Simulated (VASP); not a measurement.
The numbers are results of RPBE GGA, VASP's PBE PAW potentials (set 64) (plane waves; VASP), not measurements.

A VASP calculation is set up with these files.

INCAR:
```
IBRION=2   ! conjugate gradients
ALGO=Normal   ! blocked Davidson
LWAVE=.False.
EDIFF=1E-6   ! SCF stop (eV)
SIGMA=0.1   ! width (eV)
NELM=100   ! most electronic steps
PREC=Accurate
LCHARG=.False.
GGA=RP   ! RPBE
EDIFFG=-0.01   ! ionic stop
LASPH=.True.
NSW=60   ! most ionic steps
ISIF=3
LMAXMIX=6   ! l cut-off of mixed one-centre charges
LREAL=.False.   ! projection in real space or not
ENCUT=520   ! plane-wave cut-off (eV)
ISMEAR=1   ! Methfessel-Paxton
SYSTEM=TaC
```

File POSCAR:
```
TaC
1.0
  0.0000000000   2.2491462393   2.2491462393
  2.2491462393   0.0000000000   2.2491462393
  2.2491462393   2.2491462393   0.0000000000
Ta C
1 1
Direct
  0.0000000000   0.0000000000   0.0000000000
  0.5000000000   0.5000000000   0.5000000000
```

**KPOINTS**
```
Automatic mesh
0
Gamma
13 13 13
0 0 0
```

POTCAR, in this order: Ta_pv C (PBE.64 set). Program: vasp_std.

What VASP printed:

**OUTCAR**
```
 ion  position               nearest neighbor table
   1  0.000  0.000  0.000-   2 2.25   2 2.25   2 2.25   2 2.25   2 2.25   2 2.25
   2  0.500  0.500  0.500-   1 2.25   1 2.25   1 2.25   1 2.25   1 2.25   1 2.25
  LATTYP: Found a face centered cubic cell.
 ALAT       =     4.4982924786
 Subroutine PRICEL returns:
 Original cell was already a primitive cell.
 Subroutine GETGRP returns: Found 48 space group operations
The static configuration has the point symmetry O_h .
The dynamic configuration has the point symmetry O_h .
 Subroutine INISYM returns: Found 48 space group operations
 Subroutine IBZKPT returns following result:
 Found     84 irreducible k-points:

 Following reciprocal coordinates:
            Coordinates               Weight
  0.000000  0.000000  0.000000      1.000000
  0.076923  0.000000  0.000000      8.000000
  0.153846  0.000000  0.000000      8.000000
  0.230769  0.000000  0.000000      8.000000
  0.307692  0.000000  0.000000      8.000000
  0.384615  0.000000  0.000000      8.000000
  0.461538  0.000000  0.000000      8.000000
  0.076923  0.076923  0.000000      6.000000
  0.153846  0.076923  0.000000     24.000000
  0.230769  0.076923  0.000000     24.000000
  0.307692  0.076923  0.000000     24.000000
  0.384615  0.076923  0.000000     24.000000
  0.461538  0.076923  0.000000     24.000000
 -0.461538  0.076923  0.000000     24.000000
 -0.384615  0.076923  0.000000     24.000000
 -0.307692  0.076923  0.000000     24.000000
 -0.230769  0.076923  0.000000     24.000000
 -0.153846  0.076923  0.000000     24.000000
 -0.076923  0.076923  0.000000     12.000000
  0.153846  0.153846  0.000000      6.000000
  0.230769  0.153846  0.000000     24.000000
  0.307692  0.153846  0.000000     24.000000
  0.384615  0.153846  0.000000     24.000000
  0.461538  0.153846  0.000000     24.000000
...
```

**OSZICAR**
```
       N       E                     dE             d eps       ncg     rms          rms(c)
DAV:   1     0.782058930712E+02    0.78206E+02   -0.83535E+03  1848   0.133E+03
DAV:   2    -0.213277328736E+02   -0.99534E+02   -0.95764E+02  2096   0.317E+02
DAV:   3    -0.245756067706E+02   -0.32479E+01   -0.31675E+01  2359   0.509E+01
DAV:   4    -0.246220579456E+02   -0.46451E-01   -0.46273E-01  2209   0.569E+00
DAV:   5    -0.246228106085E+02   -0.75266E-03   -0.75236E-03  2362   0.556E-01    0.238E+01
DAV:   6    -0.212934327421E+02    0.33294E+01   -0.15933E+01  2027   0.315E+01    0.906E+00
DAV:   7    -0.212452760082E+02    0.48157E-01   -0.32254E-01  2061   0.518E+00    0.552E+00
DAV:   8    -0.212242131697E+02    0.21063E-01   -0.72265E-02  2017   0.264E+00    0.400E-01
DAV:   9    -0.212229062116E+02    0.13070E-02   -0.12652E-02  2100   0.739E-01    0.201E-01
DAV:  10    -0.212226387076E+02    0.26750E-03   -0.19476E-03  2077   0.402E-01    0.301E-02
DAV:  11    -0.212226321392E+02    0.65684E-05   -0.56200E-05  2164   0.874E-02    0.203E-02
DAV:  12    -0.212226286117E+02    0.35275E-05   -0.90129E-06  2164   0.311E-02    0.846E-03
DAV:  13    -0.212226282747E+02    0.33702E-06   -0.36891E-07  1002   0.747E-03
   1 F= -.21222628E+02 E0= -.21222477E+02  d E =-.212226E+02
       N       E                     dE             d eps       ncg     rms          rms(c)
DAV:   1    -0.212227410568E+02   -0.11245E-03   -0.46199E-03  1875   0.964E-01    0.129E-01
DAV:   2    -0.212226371313E+02    0.10393E-03   -0.15936E-04  1896   0.162E-01    0.475E-02
DAV:   3    -0.212226122340E+02    0.24897E-04   -0.52848E-05  2004   0.811E-02    0.737E-03
DAV:   4    -0.212226119161E+02    0.31783E-06   -0.38393E-06  2103   0.234E-02
   2 F= -.21222612E+02 E0= -.21222460E+02  d E =0.163586E-04
       N       E                     dE             d eps       ncg     rms          rms(c)
DAV:   1    -0.212226945349E+02   -0.82301E-04   -0.20939E-03  1875   0.649E-01    0.867E-02
DAV:   2    -0.212226478434E+02    0.46691E-04   -0.72537E-05  1893   0.109E-01    0.320E-02
DAV:   3    -0.212226354834E+02    0.12360E-04   -0.23346E-05  1980   0.537E-02    0.500E-03
DAV:   4    -0.212226344441E+02    0.10393E-05   -0.16638E-06  1340   0.159E-02    0.465E-03
DAV:   5    -0.212226338624E+02    0.58172E-06   -0.23575E-07   954   0.548E-03
   3 F= -.21222634E+02 E0= -.21222483E+02  d E =-.558772E-05
```

**OUTCAR**
```
------------------------ aborting loop because EDIFF is reached ----------------------------------------
  FORCE on cell =-STRESS in cart. coord.  units (eV):
  Direction    XX          YY          ZZ          XY          YZ          ZX
  --------------------------------------------------------------------------------------
  Total        0.0010964      0.0010964      0.0010964     -0.0000000     -0.0000000     -0.0000000
  in kB        0.0772341      0.0772341      0.0772341     -0.0000000     -0.0000000     -0.0000000
  external PRESSURE =       0.0772341 kB  Pullay stress =       0.0000000 kB
  volume of cell :       22.74
      direct lattice vectors                 reciprocal lattice vectors
    -0.000000000  2.248781759  2.248781759    -0.222342608  0.222342608  0.222342608
     2.248781759  0.000000000  2.248781759     0.222342608 -0.222342608  0.222342608
     2.248781759  2.248781759 -0.000000000     0.222342608  0.222342608 -0.222342608
  FREE ENERGIE OF THE ION-ELECTRON SYSTEM (eV)
  ---------------------------------------------------
  free  energy   TOTEN  =       -21.2226338624 eV

  energy  without entropy=      -21.2221800984  energy(sigma->0) =      -21.22248261

 reached required accuracy - stopping structural energy minimisation
```
(Selected blocks of OUTCAR.)

CONTCAR:
```
TaC
   1.00000000000000
    -0.0000000000000000    2.2487817585285996    2.2487817585285996
     2.2487817585285996    0.0000000000000000    2.2487817585285996
     2.2487817585285996    2.2487817585285996   -0.0000000000000000
  Ta              C
     1     1
Direct
     0.0000000000000000    0.0000000000000000    0.0000000000000000
     0.5000000000000000    0.5000000000000000    0.5000000000000000
```

The compound is TaC in the rock salt structure. This run relaxes it. Symmetry was kept, so distortions that lower it aren't found. The start is the result of an earlier pass. The electron count is odd and the run is not spin-polarised, which forces a metal.
